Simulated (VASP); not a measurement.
Method: SCAN meta-GGA, VASP's PBE PAW potentials (set 64) (plane waves; VASP).

Input for VASP

### KPOINTS
```
Automatic mesh
0
Gamma
16 16 16
```

### INCAR
```
SYSTEM = NbN
PREC = Accurate; ENCUT = 520; LREAL = .FALSE.
LASPH = .TRUE.
EDIFF = 1E-7; NELM = 100; ALGO = Normal
LMAXMIX = 4; LMIXTAU = .TRUE.
ISMEAR = -5
METAGGA = SCAN
ISIF = 2
LWAVE = .FALSE.; LCHARG = .FALSE.; LORBIT = 11
NEDOS = 601
```

KPOINTS_OPT:
```
k-points along high-symmetry lines
10
Line-mode
Reciprocal
  0.000000   0.000000   0.000000 ! GAMMA
  0.500000   0.000000   0.500000 ! X

  0.500000   0.000000   0.500000 ! X
  0.625000   0.250000   0.625000 ! U

  0.375000   0.375000   0.750000 ! K
  0.000000   0.000000   0.000000 ! GAMMA

  0.000000   0.000000   0.000000 ! GAMMA
  0.500000   0.500000   0.500000 ! L

  0.500000   0.500000   0.500000 ! L
  0.500000   0.250000   0.750000 ! W

  0.500000   0.250000   0.750000 ! W
  0.500000   0.000000   0.500000 ! X
```

File POSCAR:
```
NbN
1
    0.0000000000     2.2010241859     2.2010241859
    2.2010241859     0.0000000000     2.2010241859
    2.2010241859     2.2010241859     0.0000000000
Nb N
1 1
Direct
  0.0000000000   0.0000000000   0.0000000000
  0.5000000000   0.5000000000   0.5000000000
```

POTCAR, in this order: Nb_sv N (PBE.64 set). Program: vasp_std.

**Question.** What will the output report for the number of irreducible k-points (NKPTS), largest plane-wave count, number of space-group operations, FFT grid (NGX, NGY, NGZ)?

**Answer.** 
```yaml
number of irreducible k-points (NKPTS): 145
largest_plane_wave_count: 588
number_of_space_group_operations: 48
FFT grid (NGX, NGY, NGZ): 24 × 24 × 24
```

The compound is NbN in the rock salt structure, the cubic δ form, which competes with hexagonal ones. It was relaxed first.
